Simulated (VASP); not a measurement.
Method: PBE GGA, VASP's PBE PAW potentials (set 64) (plane waves; VASP).

The input files of a VASP run:

POSCAR:
```
BiGa32As31
1
   11.5222104216     0.0000000000     0.0000000000
    0.0000000000    11.5222104216    -0.0000000000
   -0.0000000000    -0.0000000000    11.5222104216
Ga As Bi
32 31 1
Direct
  0.5000000000   0.0000000000   0.0000000000
  0.7500000000   0.2500000000   0.0000000000
  0.7500000000   0.0000000000   0.2500000000
  0.0000000000   0.0000000000   0.0000000000
  0.2500000000   0.2500000000   0.0000000000
  0.5000000000   0.5000000000   0.0000000000
  0.7500000000   0.7500000000   0.0000000000
  0.2500000000   0.0000000000   0.2500000000
  0.4978500000   0.2461890000   0.2537800000
  0.7490360000   0.4989270000   0.2513410000
  0.5000000000   0.0000000000   0.5000000000
  0.7523860000   0.2483360000   0.5042320000
  0.7500000000   0.0000000000   0.7500000000
  0.0000000000   0.5000000000   0.0000000000
  0.2500000000   0.7500000000   0.0000000000
  0.0000000000   0.2500000000   0.2500000000
  0.2500000000   0.5000000000   0.2500000000
  0.5000000000   0.7500000000   0.2500000000
  0.0000000000   0.0000000000   0.5000000000
  0.2500000000   0.2500000000   0.5000000000
  0.4995300000   0.4975620000   0.5034130000
  0.7500000000   0.7500000000   0.5000000000
  0.2500000000   0.0000000000   0.7500000000
  0.5000000000   0.2500000000   0.7500000000
  0.7500000000   0.5000000000   0.7500000000
  0.0000000000   0.7500000000   0.2500000000
  0.0000000000   0.5000000000   0.5000000000
  0.2500000000   0.7500000000   0.5000000000
  0.0000000000   0.2500000000   0.7500000000
  0.2500000000   0.5000000000   0.7500000000
  0.5000000000   0.7500000000   0.7500000000
  0.0000000000   0.7500000000   0.7500000000
  0.6250000000   0.1250000000   0.1250000000
  0.8750000000   0.3750000000   0.1250000000
  0.8750000000   0.1250000000   0.3750000000
  0.1250000000   0.1250000000   0.1250000000
  0.3750000000   0.3750000000   0.1250000000
  0.6250000000   0.6250000000   0.1250000000
  0.8750000000   0.8750000000   0.1250000000
  0.3750000000   0.1250000000   0.3750000000
  0.8750000000   0.6250000000   0.3750000000
  0.6250000000   0.1250000000   0.6250000000
  0.8750000000   0.3750000000   0.6250000000
  0.8750000000   0.1250000000   0.8750000000
  0.1250000000   0.6250000000   0.1250000000
  0.3750000000   0.8750000000   0.1250000000
  0.1250000000   0.3750000000   0.3750000000
  0.3750000000   0.6250000000   0.3750000000
  0.6250000000   0.8750000000   0.3750000000
  0.1250000000   0.1250000000   0.6250000000
  0.3750000000   0.3750000000   0.6250000000
  0.6250000000   0.6250000000   0.6250000000
  0.8750000000   0.8750000000   0.6250000000
  0.3750000000   0.1250000000   0.8750000000
  0.6250000000   0.3750000000   0.8750000000
  0.8750000000   0.6250000000   0.8750000000
  0.1250000000   0.8750000000   0.3750000000
  0.1250000000   0.6250000000   0.6250000000
  0.3750000000   0.8750000000   0.6250000000
  0.1250000000   0.3750000000   0.8750000000
  0.3750000000   0.6250000000   0.8750000000
  0.6250000000   0.8750000000   0.8750000000
  0.1250000000   0.8750000000   0.8750000000
  0.6254130000   0.3791350000   0.3785160000
```

INCAR:
```
ALGO = Fast
EDIFF = 1E-5
EDIFFG = -0.03
ENCUT = 400
GGA = PE
IBRION = 2
ISIF = 2
ISMEAR = 0
ISYM = 0
LASPH = .TRUE.
LCHARG = .FALSE.
LMAXMIX = 4
LREAL = Auto
LWAVE = .TRUE.
NELECT = 254.0
NELM = 100
NELMIN = 4
NSW = 60
PREC = Normal
SIGMA = 0.05
SYSTEM = BiGa32As31
```

File KPOINTS:
```
Automatic mesh
0
Gamma
1 1 1
0 0 0
```

POTCAR, in this order: Ga As Bi (PBE.64 set). Program: vasp_gam.

What VASP printed:

**OUTCAR**
```
 ion  position               nearest neighbor table
   1  0.500  0.000  0.000-  33 2.49  46 2.49  54 2.49  62 2.49
   2  0.750  0.250  0.000-  33 2.49  34 2.49  44 2.49  55 2.49
   3  0.750  0.000  0.250-  33 2.49  35 2.49  39 2.49  49 2.49
   4  0.000  0.000  0.000-  36 2.49  39 2.49  44 2.49  63 2.49
   5  0.250  0.250  0.000-  36 2.49  37 2.49  54 2.49  60 2.49
   6  0.500  0.500  0.000-  37 2.49  38 2.49  55 2.49  61 2.49
   7  0.750  0.750  0.000-  38 2.49  39 2.49  56 2.49  62 2.49
   8  0.250  0.000  0.250-  36 2.49  40 2.49  46 2.49  57 2.49
   9  0.498  0.246  0.254-  40 2.43  33 2.51  37 2.53  64 2.56
  10  0.749  0.499  0.251-  64 2.47  41 2.50  34 2.50  38 2.50
  11  0.500  0.000  0.500-  40 2.49  42 2.49  49 2.49  59 2.49
  12  0.752  0.248  0.504-  43 2.46  42 2.47  35 2.50  64 2.55
  13  0.750  0.000  0.750-  42 2.49  44 2.49  53 2.49  62 2.49
  14  0.000  0.500  0.000-  34 2.49  45 2.49  56 2.49  60 2.49
  15  0.250  0.750  0.000-  45 2.49  46 2.49  61 2.49  63 2.49
  16  0.000  0.250  0.250-  34 2.49  35 2.49  36 2.49  47 2.49
  17  0.250  0.500  0.250-  37 2.49  45 2.49  47 2.49  48 2.49
  18  0.500  0.750  0.250-  38 2.49  46 2.49  48 2.49  49 2.49
  19  0.000  0.000  0.500-  35 2.49  50 2.49  53 2.49  57 2.49
  20  0.250  0.250  0.500-  40 2.49  47 2.49  50 2.49  51 2.49
  21  0.500  0.498  0.503-  51 2.45  64 2.46  52 2.49  48 2.53
  22  0.750  0.750  0.500-  41 2.49  49 2.49  52 2.49  53 2.49
  23  0.250  0.000  0.750-  50 2.49  54 2.49  59 2.49  63 2.49
  24  0.500  0.250  0.750-  42 2.49  51 2.49  54 2.49  55 2.49
  25  0.750  0.500  0.750-  43 2.49  52 2.49  55 2.49  56 2.49
  26  0.000  0.750  0.250-  39 2.49  41 2.49  45 2.49  57 2.49
  27  0.000  0.500  0.500-  41 2.49  43 2.49  47 2.49  58 2.49
  28  0.250  0.750  0.500-  48 2.49  57 2.49  58 2.49  59 2.49
  29  0.000  0.250  0.750-  43 2.49  44 2.49  50 2.49  60 2.49
  30  0.250  0.500  0.750-  51 2.49  58 2.49  60 2.49  61 2.49
  31  0.500  0.750  0.750-  52 2.49  59 2.49  61 2.49  62 2.49
  32  0.000  0.750  0.750-  53 2.49  56 2.49  58 2.49  63 2.49
  33  0.625  0.125  0.125-   1 2.49   2 2.49   3 2.49   9 2.51
  34  0.875  0.375  0.125-   2 2.49  14 2.49  16 2.49  10 2.50
  35  0.875  0.125  0.375-   3 2.49  16 2.49  19 2.49  12 2.50
  36  0.125  0.125  0.125-   4 2.49   5 2.49   8 2.49  16 2.49
  37  0.375  0.375  0.125-   5 2.49   6 2.49  17 2.49   9 2.53
  38  0.625  0.625  0.125-   6 2.49   7 2.49  18 2.49  10 2.50
  39  0.875  0.875  0.125-   3 2.49   4 2.49   7 2.49  26 2.49
  40  0.375  0.125  0.375-   9 2.43   8 2.49  11 2.49  20 2.49
  41  0.875  0.625  0.375-  22 2.49  26 2.49  27 2.49  10 2.50
  42  0.625  0.125  0.625-  12 2.47  11 2.49  13 2.49  24 2.49
  43  0.875  0.375  0.625-  12 2.46  25 2.49  27 2.49  29 2.49
  44  0.875  0.125  0.875-   2 2.49   4 2.49  13 2.49  29 2.49
  45  0.125  0.625  0.125-  14 2.49  15 2.49  17 2.49  26 2.49
  46  0.375  0.875  0.125-   1 2.49   8 2.49  15 2.49  18 2.49
  47  0.125  0.375  0.375-  16 2.49  17 2.49  20 2.49  27 2.49
  48  0.375  0.625  0.375-  17 2.49  18 2.49  28 2.49  21 2.53
  49  0.625  0.875  0.375-   3 2.49  11 2.49  18 2.49  22 2.49
  50  0.125  0.125  0.625-  19 2.49  20 2.49  23 2.49  29 2.49
  51  0.375  0.375  0.625-  21 2.45  20 2.49  24 2.49  30 2.49
  52  0.625  0.625  0.625-  21 2.49  22 2.49  25 2.49  31 2.49
  53  0.875  0.875  0.625-  13 2.49  19 2.49  22 2.49  32 2.49
  54  0.375  0.125  0.875-   1 2.49   5 2.49  23 2.49  24 2.49
  55  0.625  0.375  0.875-   2 2.49   6 2.49  24 2.49  25 2.49
  56  0.875  0.625  0.875-   7 2.49  14 2.49  25 2.49  32 2.49
  57  0.125  0.875  0.375-   8 2.49  19 2.49  26 2.49  28 2.49
  58  0.125  0.625  0.625-  27 2.49  28 2.49  30 2.49  32 2.49
  59  0.375  0.875  0.625-  11 2.49  23 2.49  28 2.49  31 2.49
  60  0.125  0.375  0.875-   5 2.49  14 2.49  29 2.49  30 2.49
  61  0.375  0.625  0.875-   6 2.49  15 2.49  30 2.49  31 2.49
  62  0.625  0.875  0.875-   1 2.49   7 2.49  13 2.49  31 2.49
  63  0.125  0.875  0.875-   4 2.49  15 2.49  23 2.49  32 2.49
  64  0.625  0.379  0.379-  21 2.46  10 2.47  12 2.55   9 2.56
 Subroutine IBZKPT returns following result:
 Found      1 irreducible k-points:

 Following reciprocal coordinates:
            Coordinates               Weight
  0.000000  0.000000  0.000000      1.000000
   k-points           NKPTS =      1   k-points in BZ     NKDIM =      1   number of bands    NBANDS=    160
   number of dos      NEDOS =    301   number of ions     NIONS =     64
   total plane-waves  NPLWV = 175616
   dimension x,y,z NGX =    56 NGY =   56 NGZ =   56
...
```

**OSZICAR**
```
       N       E                     dE             d eps       ncg     rms          rms(c)
DAV:   1     0.151873137048E+04    0.15187E+04   -0.91477E+04   320   0.112E+03
DAV:   2    -0.751689822461E+02   -0.15939E+04   -0.15166E+04   408   0.200E+02
DAV:   3    -0.259838897594E+03   -0.18467E+03   -0.18079E+03   384   0.712E+01
DAV:   4    -0.266009912377E+03   -0.61710E+01   -0.61113E+01   376   0.135E+01
DAV:   5    -0.266178833833E+03   -0.16892E+00   -0.16826E+00   408   0.215E+00    0.205E+01
RMM:   6    -0.262124487295E+03    0.40543E+01   -0.60684E+00   320   0.346E+00    0.120E+01
RMM:   7    -0.261420526548E+03    0.70396E+00   -0.95114E+00   320   0.420E+00    0.260E+00
RMM:   8    -0.261343763517E+03    0.76763E-01   -0.15994E+00   320   0.221E+00    0.878E-01
RMM:   9    -0.261310407595E+03    0.33356E-01   -0.11699E-01   326   0.649E-01    0.426E-01
RMM:  10    -0.261311953628E+03   -0.15460E-02   -0.26814E-02   324   0.255E-01    0.314E-01
RMM:  11    -0.261317607324E+03   -0.56537E-02   -0.13388E-02   320   0.207E-01    0.232E-01
RMM:  12    -0.261314642608E+03    0.29647E-02   -0.87632E-03   320   0.133E-01    0.494E-02
RMM:  13    -0.261315140105E+03   -0.49750E-03   -0.38480E-03   326   0.833E-02    0.671E-02
RMM:  14    -0.261314995459E+03    0.14465E-03   -0.26862E-04   321   0.347E-02    0.433E-02
RMM:  15    -0.261314889849E+03    0.10561E-03   -0.43461E-04   320   0.298E-02    0.865E-03
RMM:  16    -0.261314903839E+03   -0.13990E-04   -0.69676E-05   295   0.138E-02    0.107E-02
RMM:  17    -0.261314903526E+03    0.31260E-06   -0.76196E-06   192   0.527E-03
   1 F= -.26131490E+03 E0= -.26127831E+03  d E =-.261315E+03
       N       E                     dE             d eps       ncg     rms          rms(c)
DAV:   1    -0.261771276523E+03   -0.45637E+00   -0.57609E+00   352   0.420E+00    0.101E+00
RMM:   2    -0.261799644776E+03   -0.28368E-01   -0.45944E-01   320   0.103E+00    0.428E-01
RMM:   3    -0.261804206958E+03   -0.45622E-02   -0.70108E-02   328   0.409E-01    0.200E-01
RMM:   4    -0.261805062605E+03   -0.85565E-03   -0.12864E-02   338   0.167E-01    0.782E-02
RMM:   5    -0.261805226192E+03   -0.16359E-03   -0.20274E-03   338   0.765E-02    0.308E-02
RMM:   6    -0.261805259319E+03   -0.33127E-04   -0.39297E-04   354   0.321E-02    0.223E-02
RMM:   7    -0.261805267766E+03   -0.84470E-05   -0.62475E-05   265   0.146E-02
   2 F= -.26180527E+03 E0= -.26176782E+03  d E =-.490364E+00
       N       E                     dE             d eps       ncg     rms          rms(c)
DAV:   1    -0.261852525673E+03   -0.47266E-01   -0.16510E+00   344   0.220E+00    0.503E-01
RMM:   2    -0.261860106852E+03   -0.75812E-02   -0.11371E-01   320   0.521E-01    0.206E-01
RMM:   3    -0.261861410052E+03   -0.13032E-02   -0.17122E-02   332   0.206E-01    0.986E-02
RMM:   4    -0.261861592894E+03   -0.18284E-03   -0.27539E-03   333   0.824E-02    0.353E-02
RMM:   5    -0.261861650790E+03   -0.57896E-04   -0.53217E-04   340   0.393E-02    0.181E-02
RMM:   6    -0.261861657693E+03   -0.69025E-05   -0.10170E-04   294   0.164E-02    0.129E-02
RMM:   7    -0.261861661454E+03   -0.37617E-05   -0.19665E-05   200   0.818E-03
   3 F= -.26186166E+03 E0= -.26182349E+03  d E =-.546758E+00
       N       E                     dE             d eps       ncg     rms          rms(c)
DAV:   1    -0.261917681984E+03   -0.56024E-01   -0.18428E+00   336   0.248E+00    0.484E-01
RMM:   2    -0.261928380438E+03   -0.10698E-01   -0.12944E-01   320   0.619E-01    0.156E-01
RMM:   3    -0.261930316010E+03   -0.19356E-02   -0.20050E-02   330   0.247E-01    0.951E-02
RMM:   4    -0.261930357256E+03   -0.41246E-04   -0.26294E-03   323   0.982E-02    0.383E-02
RMM:   5    -0.261930421304E+03   -0.64048E-04   -0.68450E-04   344   0.470E-02    0.203E-02
RMM:   6    -0.261930432895E+03   -0.11591E-04   -0.17972E-04   322   0.220E-02    0.808E-03
RMM:   7    -0.261930432442E+03    0.45288E-06   -0.34108E-05   219   0.106E-02
   4 F= -.26193043E+03 E0= -.26189219E+03  d E =-.687710E-01
       N       E                     dE             d eps       ncg     rms          rms(c)
DAV:   1    -0.261937885166E+03   -0.74523E-02   -0.11804E+00   336   0.197E+00    0.381E-01
RMM:   2    -0.261944700734E+03   -0.68156E-02   -0.81889E-02   320   0.490E-01    0.122E-01
RMM:   3    -0.261945941485E+03   -0.12408E-02   -0.12701E-02   329   0.196E-01    0.756E-02
RMM:   4    -0.261945969061E+03   -0.27576E-04   -0.16772E-03   323   0.781E-02    0.300E-02
RMM:   5    -0.261946009811E+03   -0.40750E-04   -0.42743E-04   342   0.372E-02    0.162E-02
RMM:   6    -0.261946017016E+03   -0.72043E-05   -0.11292E-04   295   0.174E-02    0.634E-03
RMM:   7    -0.261946017027E+03   -0.11438E-07   -0.20598E-05   207   0.813E-03
   5 F= -.26194602E+03 E0= -.26190767E+03  d E =-.843556E-01
       N       E                     dE             d eps       ncg     rms          rms(c)
DAV:   1    -0.261957689408E+03   -0.11672E-01   -0.31063E-01   352   0.105E+00    0.207E-01
RMM:   2    -0.261959293598E+03   -0.16042E-02   -0.21990E-02   321   0.269E-01    0.748E-02
RMM:   3    -0.261959631757E+03   -0.33816E-03   -0.37560E-03   342   0.110E-01    0.466E-02
RMM:   4    -0.261959619645E+03    0.12112E-04   -0.41933E-04   320   0.408E-02    0.186E-02
RMM:   5    -0.261959631290E+03   -0.11645E-04   -0.12687E-04   325   0.209E-02    0.851E-03
RMM:   6    -0.261959630665E+03    0.62504E-06   -0.34756E-05   228   0.995E-03
   6 F= -.26195963E+03 E0= -.26192137E+03  d E =-.136136E-01
       N       E                     dE             d eps       ncg     rms          rms(c)
DAV:   1    -0.261961835065E+03   -0.22038E-02   -0.29309E-01   336   0.102E+00    0.201E-01
RMM:   2    -0.261963369203E+03   -0.15341E-02   -0.20784E-02   321   0.262E-01    0.720E-02
RMM:   3    -0.261963690266E+03   -0.32106E-03   -0.35381E-03   342   0.107E-01    0.455E-02
RMM:   4    -0.261963678829E+03    0.11436E-04   -0.39849E-04   320   0.397E-02    0.182E-02
RMM:   5    -0.261963690098E+03   -0.11268E-04   -0.12077E-04   323   0.204E-02    0.841E-03
RMM:   6    -0.261963689590E+03    0.50747E-06   -0.34383E-05   228   0.977E-03
   7 F= -.26196369E+03 E0= -.26192549E+03  d E =-.176726E-01
       N       E                     dE             d eps       ncg     rms          rms(c)
DAV:   1    -0.261966169851E+03   -0.24798E-02   -0.19291E-01   344   0.814E-01    0.151E-01
RMM:   2    -0.261967237389E+03   -0.10675E-02   -0.12778E-02   321   0.205E-01    0.491E-02
RMM:   3    -0.261967437921E+03   -0.20053E-03   -0.20273E-03   334   0.829E-02    0.320E-02
RMM:   4    -0.261967435966E+03    0.19548E-05   -0.25749E-04   321   0.321E-02    0.135E-02
RMM:   5    -0.261967441589E+03   -0.56231E-05   -0.70941E-05   270   0.158E-02
   8 F= -.26196744E+03 E0= -.26192926E+03  d E =-.375200E-02
```

OUTCAR:
```
------------------------ aborting loop because EDIFF is reached ----------------------------------------
  FORCE on cell =-STRESS in cart. coord.  units (eV):
  Direction    XX          YY          ZZ          XY          YZ          ZX
  --------------------------------------------------------------------------------------
  Total       -7.9153925     -7.9541310     -7.9235909      1.2592978     -0.1275434     -0.4983653
  in kB       -8.2904027     -8.3309766     -8.2989896      1.3189600     -0.1335860     -0.5219765
  external PRESSURE =      -8.3067896 kB  Pullay stress =       0.0000000 kB
  volume of cell :     1529.70
      direct lattice vectors                 reciprocal lattice vectors
    11.522210422  0.000000000  0.000000000     0.086788903  0.000000000  0.000000000
     0.000000000 11.522210422  0.000000000     0.000000000  0.086788903  0.000000000
     0.000000000  0.000000000 11.522210422     0.000000000  0.000000000  0.086788903
  FREE ENERGIE OF THE ION-ELECTRON SYSTEM (eV)
  ---------------------------------------------------
  free  energy   TOTEN  =      -261.9674415890 eV

  energy  without entropy=     -261.8910746272  energy(sigma->0) =     -261.92925811

 reached required accuracy - stopping structural energy minimisation
```
(Selected blocks of OUTCAR.)

**CONTCAR**
```
BiGa32As31
   1.00000000000000
    11.5222104216000005    0.0000000000000000    0.0000000000000000
     0.0000000000000000   11.5222104216000005    0.0000000000000000
     0.0000000000000000    0.0000000000000000   11.5222104216000005
  Ga              As              Bi
    32    31     1
Direct
     0.4997395493161844    0.9986240651236926    0.9990677799045371
     0.7496005462632819    0.2501267009931503    0.9993723917135643
     0.7496762352836235    0.9990042060563326    0.2501732772445573
     0.9998830705796005    0.0000095924448504    0.0002384626012344
     0.2489076359851352    0.2498213923953872    0.9991609406357109
     0.5000963520145651    0.4994488623219152    0.9995166075058689
     0.7502067081075268    0.7512448712621904    0.9989145984957999
     0.2482967852111432    0.9982035040064693    0.2496575909731192
     0.4910817633118162    0.2405269205225557    0.2427976660295489
     0.7589374849855942    0.5088254316899157    0.2411838460577850
     0.5001847616080969    0.9986632690746750    0.5000577584573940
     0.7601026332138282    0.2401199420987556    0.5108148040194168
     0.7504126939689187    0.9982463821434764    0.7518575270215287
     0.0013574263118813    0.5002065059102271    0.9989282147264328
     0.2500663320821252    0.7498205757359799    0.0002615998608316
     0.0009664663593606    0.2502091961618128    0.2503017448874282
     0.2492868549994442    0.4995970890584082    0.2501940885316410
     0.5002607606567476    0.7506846650022361    0.2504842342784031
     0.0014088345306181    0.9983306480362286    0.5004951118199583
     0.2484817151045528    0.2499300908755619    0.4998447452446776
     0.4896319071105177    0.5091591279086215    0.5115547573807531
     0.7498575827594660    0.7509351037868826    0.4996688965267074
     0.2500619634976617    0.9999599775353060    0.7501407284437227
     0.5002584404057165    0.2498258691644539    0.7515779213923464
     0.7498099521254753    0.4998759729618959    0.7514048612659857
     0.0014030967081932    0.7512766095695803    0.2499401397379900
     0.0011292093940735    0.4999642742291872    0.4996781643166973
     0.2486396187266444    0.7512564047368819    0.5003857842612411
     0.0016432420314281    0.2494801756305674    0.7520531633474494
     0.2481329770585550    0.5005347938266455    0.7520762585200071
     0.4995813605842352    0.7515675842646342    0.7520483577689613
     0.9999095214488581    0.7498924468040452    0.7500775576344771
     0.6255088038426500    0.1227052896194377    0.1226412593380588
     0.8775331691702407    0.3743777328916531    0.1222966075848756
     0.8775893908190747    0.1224805991040547    0.3742281090266572
     0.1250574004668713    0.1250041038420661    0.1247594137281829
     0.3729005412321159    0.3753565644512967    0.1228192157836117
     0.6243784370180104    0.6275222033207860    0.1222660665512763
     0.8751351508316878    0.8750097780187501    0.1248161238384989
     0.3718344277213483    0.1217491660187217    0.3757480964344349
     0.8776813254281695    0.6276764125380837    0.3752906931217285
     0.6244257312145747    0.1220610192305005    0.6277852114123125
     0.8782791200133189    0.3759318507909469    0.6280331011508750
     0.8749886169820114    0.1249789347874509    0.8749321976593695
     0.1250525429889841    0.6251127598626302    0.1248471180909430
     0.3749885853799673    0.8749598545599222    0.1248519236992575
     0.1249935311802423    0.3751363258797499    0.3747451950767776
     0.3726548992054664    0.6272415669640893    0.3744465890775265
     0.6250518393831230    0.8750168823617051    0.3748191195858010
     0.1247831062224629    0.1248321794256426    0.6250638116410079
     0.3715335991905712    0.3739476214665393    0.6284046240637149
     0.6256723427259937    0.6279922201425210    0.6278824190529219
     0.8750473477987584    0.8750447664703110    0.6249147451706394
     0.3748726307522556    0.1248460045291114    0.8751699814883043
     0.6250138036861778    0.3750480705880599    0.8750647252722841
     0.8752002390402331    0.6252301798630986    0.8750460305909006
     0.1249744930710333    0.8749590799843672    0.3748185805822573
     0.1250691003526718    0.6252128242806170    0.6249132388785154
     0.3748933845533853    0.8748607544295063    0.6250645289094202
     0.1250597357825529    0.3750255869642852    0.8752496662408326
     0.3749947365028302    0.6250424779532004    0.8750177274367824
     0.6250161912550287    0.8751349089792455    0.8751577313710535
     0.1250189040345948    0.8750667814541571    0.8748612183682267
     0.6249983904087253    0.3752122478949742    0.3763973491671718
```

### OUTCAR
```
 val. band max:        2.4839867708   @ k =   0.0000   0.0000   0.0000

 cond. band min:       2.5784393744   @ k =   0.0000   0.0000   0.0000


 Fermi energy:         2.4893981442

 k-point     1 :       0.0000    0.0000    0.0000
  band No.  band energies     occupation
      1      -9.9289      2.00000
      2      -9.1467      2.00000
      3      -9.1465      2.00000
      4      -9.1202      2.00000
      5      -9.1181      2.00000
      6      -9.1162      2.00000
      7      -9.0726      2.00000
      8      -8.5499      2.00000
      9      -8.5494      2.00000
     10      -8.5254      2.00000
     11      -8.5242      2.00000
     12      -8.5227      2.00000
     13      -8.5150      2.00000
     14      -8.5136      2.00000
     15      -8.5127      2.00000
     16      -8.4977      2.00000
     17      -8.4948      2.00000
     18      -8.4921      2.00000
     19      -8.4667      2.00000
     20      -8.4225      2.00000
     21      -8.4210      2.00000
     22      -8.4188      2.00000
     23      -8.3899      2.00000
     24      -7.7711      2.00000
     25      -7.7708      2.00000
     26      -7.7665      2.00000
     27      -7.7489      2.00000
     28      -7.7485      2.00000
     29      -7.7345      2.00000
     30      -7.7330      2.00000
     31      -7.7314      2.00000
     32      -7.6488      2.00000
     33      -4.1515      2.00000
     34      -4.1513      2.00000
     35      -4.1508      2.00000
     36      -3.9974      2.00000
     37      -3.9967      2.00000
     38      -3.9959      2.00000
     39      -3.9709      2.00000
     40      -3.9702      2.00000
     41      -3.9691      2.00000
     42      -3.9614      2.00000
     43      -3.8937      2.00000
     44      -3.8876      2.00000
     45      -3.8828      2.00000
     46      -3.1007      2.00000
     47      -3.0998      2.00000
     48      -3.0985      2.00000
     49      -3.0849      2.00000
     50      -3.0832      2.00000
     51      -3.0806      2.00000
...
```

The cell is charged, with a uniform compensating background. The supercell is sampled at Γ alone, which is coarse: total energies, pressure and levels can be off, energies of defects by several tenths of an eV. Unless said otherwise, spin-orbit coupling is left out, though it shifts the bands of the heavy elements here.

The cell is a supercell with a defect, built from GaAs (zinc blende): Bi_As, charge +2. The two missing electrons don't empty a separate defect level in the gap: they leave holes smeared over the top three valence levels (bands 126 to 128, occupations 1.54, 1.33 and 1.12), so the printed valence band maximum is a partly filled level. The run is not spin-polarised, so no state with unpaired spins was tried.
